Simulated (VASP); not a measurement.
Input:

```xyz
4
Lattice="0.0000 1.9233 1.9233 1.9233 0.0000 1.9233 7.6651 7.6651 0.0281" Properties=species:S:1:pos:R:3 pbc="T T T"
Pd     0.0000     1.9233     1.9233
Ir     3.8599     3.8599     3.8332
Ir     3.8325     5.7558     1.9373
Ir     5.7285     5.7285     0.0414
```

Calculation: PBEsol GGA, VASP's PBE PAW potentials (set 64) (plane waves; VASP). Numerical set-up: 400 eV cut-off, 15×15×4 Γ-centred mesh, tetrahedra with Blöchl corrections, potentials Pd Ir.

Unless said otherwise, spin-orbit coupling is left out, though it shifts the bands of the heavy elements here.

Tabulate the total density of states (states/eV per cell) against energy (eV; zero at the valence-band maximum or, without a gap, the Fermi level).

```
E (eV) | DOS (states/eV)
    -9.95 | # 0.20
    -9.64 | # 0.22
    -9.24 | # 0.25
    -8.94 | # 0.38
    -8.53 | ## 0.53
    -8.23 | ## 0.64
    -7.93 | #### 1.08
    -7.52 | ######### 2.37
    -7.22 | ############ 3.20
    -6.82 | ############### 4.20
    -6.51 | ############# 3.63
    -6.11 | ############## 4.00
    -5.81 | ################## 4.89
    -5.50 | ################### 5.16
    -5.10 | ########### 3.13
    -4.80 | ################### 5.15
    -4.39 | ################### 5.15
    -4.09 | ##################### 5.70
    -3.79 | ###################### 5.96
    -3.38 | ############################## 8.29
    -3.08 | ################ 4.54
    -2.68 | ############## 3.88
    -2.38 | ################# 4.66
    -2.07 | ################# 4.61
    -1.67 | ###################### 6.01
    -1.36 | ################ 4.29
    -0.96 | ############## 3.86
    -0.66 | ############## 3.84
    -0.36 | ############### 4.18
     0.05 | ################ 4.55
     0.35 | ############## 3.82
     0.76 | ################ 4.39
     1.06 | ############## 3.96
     1.46 | ### 0.78
     1.76 | ## 0.68
     2.07 | ## 0.64
     2.47 | ## 0.61
     2.77 | ## 0.56
     3.18 | ## 0.47
     3.48 | ## 0.48
```
Within 2 eV below the Fermi level the largest weight inside VASP's projection spheres is Ir d, then Pd d.

The structure was generated: Ir3Pd was put into an ordered model structure (R-3m), which need not be its known phase. It was relaxed first. The electron count is odd and the run is not spin-polarised, which forces a metal. Only 22 bands were computed, and VASP warned that the highest is occupied at some k-points. More bands are needed: the density of states well above the Fermi level is too low here, and its fall towards the top of the table isn't to be trusted.
